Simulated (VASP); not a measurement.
Computed with PBEsol GGA, VASP's PBE PAW potentials (set 64) (plane waves; VASP 6.6.1).

A VASP calculation is set up with these files.

### INCAR
```
# general
SYSTEM =FeMoO3
PREC   =Accurate
ENCUT  =400
LREAL  =.False.
LASPH  =.True.

# electronic loop
EDIFF  =1E-6
NELM   =100
ALGO   =Normal
LMAXMIX=4

# smearing
ISMEAR =-1
SIGMA  =0.1

# functional
GGA    =PS

# spin
ISPIN  =2
MAGMOM =4.0 4*0.0

# ions
ISIF   =2

# output
LWAVE  =.False.
LCHARG =.False.
LORBIT =11
```

File POSCAR:
```
FeMoO3
1
    3.7567010000     0.0000000000     0.0000000000
    0.0000000000     3.7567010000     0.0000000000
    0.0000000000     0.0000000000     3.7567010000
Fe Mo O
1 1 3
Direct
  0.0000000000   0.0000000000   0.0000000000
  0.5000000000   0.5000000000   0.5000000000
  0.0000000000   0.5000000000   0.5000000000
  0.5000000000   0.5000000000   0.0000000000
  0.5000000000   0.0000000000   0.5000000000
```

### KPOINTS
```
Automatic mesh
0
gamma
  5 5 5
```

POTCAR, in this order: Fe Mo_sv O (PBE.64 set). Program: vasp_std.

What will the output report for the number of irreducible k-points (NKPTS), largest plane-wave count, number of space-group operations, FFT grid (NGX, NGY, NGZ)?

* **number of irreducible k-points (NKPTS)**: 10
* **largest plane-wave count**: 973
* **number of space-group operations**: 48
* **FFT grid (NGX, NGY, NGZ)**: 28 × 28 × 28

The structure was generated: FeMoO3 was put into an ordered model structure, which need not be its known phase. The cell was not relaxed at this level: the lattice in the POSCAR is the generated one scaled by 0.98. The k-mesh is coarse (spacing up to 0.33 per Å, 2π included), so energies from this setup may not be converged in it.
